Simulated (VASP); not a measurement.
**VASP 6.6.1 run: CdS**

INCAR

```
SIGMA = 0.02
NBANDS = 16
ENCUT = 520
LWAVE = .FALSE.
GGA = PE
IBRION = -1
ISIF = 2
NELM = 84
LASPH = .TRUE.
PREC = Accurate
LCHARG = .FALSE.
NSW = 0
LREAL = .FALSE.
NELECT = 22
ISMEAR = -1
EDIFF = 1E-7
```

KPOINTS

```
KPOINTS created by Atomic Simulation Environment
0
Gamma
8 8 8
0 0 0
```

POSCAR

```
Cd S
 1.0000000000000000
     0.0000000000000000    3.0567834368000000    2.7523563374000002
     3.0567834368000000    0.0000000000000000    2.7523563374000002
     3.0567834368000000    3.0567834368000000    0.0000000000000000
 Cd  S
   1   1
Cartesian
  0.0000000000000000  0.0000000000000000  0.0000000000000000
  1.5283917184000000  1.5283917184000000  1.3761781687000001
```

The recommended PBE PAW datasets give the neutral cell 18 valence electrons.

Command

```
mpirun -np 1 vasp_std
```

OSZICAR

```
N       E                     dE             d eps       ncg     rms          rms(c)
DAV:   1     0.155403727232E+03    0.15540E+03   -0.11812E+04  1928   0.129E+03
DAV:   2     0.203431337365E+02   -0.13506E+03   -0.13246E+03  2280   0.303E+02
DAV:   3     0.152823753250E+02   -0.50608E+01   -0.50542E+01  2360   0.599E+01
DAV:   4     0.152528575520E+02   -0.29518E-01   -0.29516E-01  2352   0.446E+00
DAV:   5     0.152524828137E+02   -0.37474E-03   -0.37473E-03  2368   0.466E-01    0.256E+01
DAV:   6     0.137315290641E+02   -0.15210E+01   -0.11891E+01  2352   0.162E+01    0.146E+01
DAV:   7     0.137860218596E+02    0.54493E-01   -0.71592E-01  2064   0.757E+00    0.629E+00
DAV:   8     0.138062312345E+02    0.20209E-01   -0.47583E-02  2488   0.200E+00    0.177E+00
DAV:   9     0.138084404408E+02    0.22092E-02   -0.18140E-03  2176   0.432E-01    0.141E-01
DAV:  10     0.138085892579E+02    0.14882E-03   -0.60540E-04  2552   0.171E-01    0.794E-02
DAV:  11     0.138085806224E+02   -0.86356E-05   -0.11987E-04  2288   0.909E-02    0.266E-02
DAV:  12     0.138085883208E+02    0.76985E-05   -0.99128E-06  2272   0.315E-02    0.144E-02
DAV:  13     0.138085939987E+02    0.56779E-05   -0.15199E-05  2392   0.302E-02    0.169E-03
DAV:  14     0.138085939569E+02   -0.41763E-07   -0.37374E-07  2256   0.517E-03
   1 F= 0.13808594E+02 E0= 0.13809752E+02  d E =-.231526E-02
```

It converged. Results: pressure 117.7 GPa.

Why shouldn't this run be trusted?

Wrong number of electrons. On sound settings PBE gives a gap of 0.89 eV on its mesh and a pressure of 0.7 GPa for the intended cell.

Time and hardware: the VASP run behind this (2 atoms in its input) took 37 s (wall time) on one MPI rank of Intel Xeon Platinum 8488C. The host was shared with other jobs, which can slow a run.
